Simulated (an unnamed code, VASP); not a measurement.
Given: the input of a run of VASP 6.6.1 on AlCl.

Contents of INCAR:

```
SYSTEM = AlCl
PREC     = Accurate       ! precision mode
ENCUT    = 520            ! plane-wave cutoff, eV
EDIFF    = 1E-6           ! SCF threshold, eV
ISMEAR   = -1             ! smearing method
SIGMA    = 0.05           ! smearing width, eV
LREAL    = .False.        ! projectors in reciprocal space
LASPH    = .True.         ! aspherical terms in the spheres
NELM     = 60             ! most SCF steps
ALGO     = Normal         ! electronic algorithm
ISIF     = 2              ! what is computed and relaxed
LWAVE    = .False.        ! write WAVECAR
LCHARG   = .False.        ! write CHGCAR
GGA      = PE             ! functional
IBRION   = 2              ! ionic algorithm
NSW      = 60             ! ionic steps
EDIFFG   = -0.02          ! ionic threshold
```

The input KPOINTS:

```
Automatic mesh
0
Gamma
  8 8 8
  0 0 0
```

The input POSCAR:

```
AlCl
1.0
    0.0000000000      2.8486347600      2.9625801504
    2.8486347600      0.0000000000      2.9625801504
    2.8486347600      2.8486347600      0.0000000000
Al Cl
1 1
Direct
    0.5000000000      0.5000000000      0.5000000000
    0.0000000000      0.0000000000      0.0000000000
```

Potentials or basis: VASP PAW PBE potentials, release 64 (Al, Cl).

The run is started by

```sh
$ cat potpaw_PBE.64/Al/POTCAR potpaw_PBE.64/Cl/POTCAR > POTCAR
$ mpirun -np 1 vasp_std > vasp.out
```

Problem. Set up the same calculation for the unnamed code. Potentials there: unnamed-code PAW.

Solution. As run (the cutoff follows the program's own potentials):

File input.yaml:

```yaml
crystal:
  lattice:
    - [0.0, 2.84863476, 2.9625801504]
    - [2.84863476, 0.0, 2.9625801504]
    - [2.84863476, 2.84863476, 0.0]
  atoms:
    - { symbol: Al, position: [0.5, 0.5, 0.5] }
    - { symbol: Cl, position: [0.0, 0.0, 0.0] }
hamiltonian:
  xc: pbe
  pseudopotentials: { kind: paw }
kpoints:
  mp_grid: { grid: [8, 8, 8] }
scf:
  occupations: { method: fermi_dirac, width: 0.05 }
output:
  forces: true
  stress: true
  eigenvalues: true
relax:
  f_tol: 0.01
  max_steps: 40
```

Potentials or basis: unnamed-code PAW.

The run is started by

```bash
$ dft run input.yaml --threads 2 --pin off --max-ram 5632MiB --backend cpu --events-out ev --progress --plain --runs-dir out
```

Both were run:

|  | VASP | unnamed code | unnamed code less VASP |
| --- | --- | --- | --- |
| gap on the k mesh at the Fermi level, each at its own relaxed structure (eV) | 0.30 | 0.30 | +0.005 |

Caveats: the relaxation stopped at its first step, so nothing moved. A k mesh can miss the band edges.

Cost of the runs:

- unnamed code: 0.98 s of wall time on 2 threads of an Arm Neoverse V2, started by `dft run input.yaml --threads 2 --pin off --max-ram 5632MiB --backend cpu --events-out ev --progress --plain --runs-dir out`.

Each time is that of a single run on a host shared with other jobs, which can slow it. The unnamed code's time covers its whole relaxation. The unnamed code was a development build.
